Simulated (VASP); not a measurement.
An input for Quantum ESPRESSO's pw.x (written as the equivalent of a VASP run, and not itself run):

```
&CONTROL
  calculation = 'vc-relax'
  pseudo_dir = './pseudo'
  outdir = './out'
  tprnfor = .true.
  tstress = .true.
  nstep = 60
  forc_conv_thr = 0.00039
/
&SYSTEM
  ibrav = 0
  nat = 2
  ntyp = 2
  ecutwfc = 84
  occupations = 'smearing'
  smearing = 'gaussian'
  degauss = 0.003675
  input_dft = 'pz'
/
&ELECTRONS
  conv_thr = 7.3e-08
  electron_maxstep = 100
/
&IONS
/
&CELL
/
ATOMIC_SPECIES
  Al 26.982 Al.upf
  Sb 121.760 Sb.upf
CELL_PARAMETERS angstrom
     0.0000000    3.0700000    3.0700000
     3.0700000    0.0000000    3.0700000
     3.0700000    3.0700000    0.0000000
ATOMIC_POSITIONS crystal
  Al   0.0000000  0.0000000  0.0000000
  Sb   0.2500000  0.2500000  0.2500000
K_POINTS automatic
  7 7 7 0 0 0
```

Task: Translate this input to VASP (INCAR, KPOINTS, POSCAR, choice of POTCAR).

Result: This is not unique; one that fits is 
File KPOINTS:
```
Automatic mesh
0
Gamma
7 7 7
0 0 0
```

**POSCAR**
```
AlSb
1
    0.0000000000     3.0700000000     3.0700000000
    3.0700000000     0.0000000000     3.0700000000
    3.0700000000     3.0700000000     0.0000000000
Al Sb
1 1
Direct
  0.0000000000   0.0000000000   0.0000000000
  0.2500000000   0.2500000000   0.2500000000
```

INCAR:
```
SYSTEM = AlSb
PREC = Accurate
ENCUT = 400
EDIFF = 1E-6
NELM = 100
ALGO = Normal
LREAL = .FALSE.
LASPH = .TRUE.
ISMEAR = 0
SIGMA = 0.05
LMAXMIX = 4
LWAVE = .FALSE.
LCHARG = .FALSE.
IBRION = 2
ISIF = 3
NSW = 60
EDIFFG = -0.01
```

POTCAR, in this order: Al Sb (LDA.64 set). Program: vasp_std.

What does not carry over: the potentials are each code's own (VASP's PAW set, PseudoDojo norm-conserving files in pw.x), so ENCUT and ecutwfc are chosen apart and not converted; conv_thr bounds pw.x's estimated SCF error, while EDIFF bounds the energy change between steps; forc_conv_thr acts on force components and is met together with etot_conv_thr.

The compound is AlSb in the zinc blende structure. This run relaxes it. Symmetry was kept, so distortions that lower it aren't found.
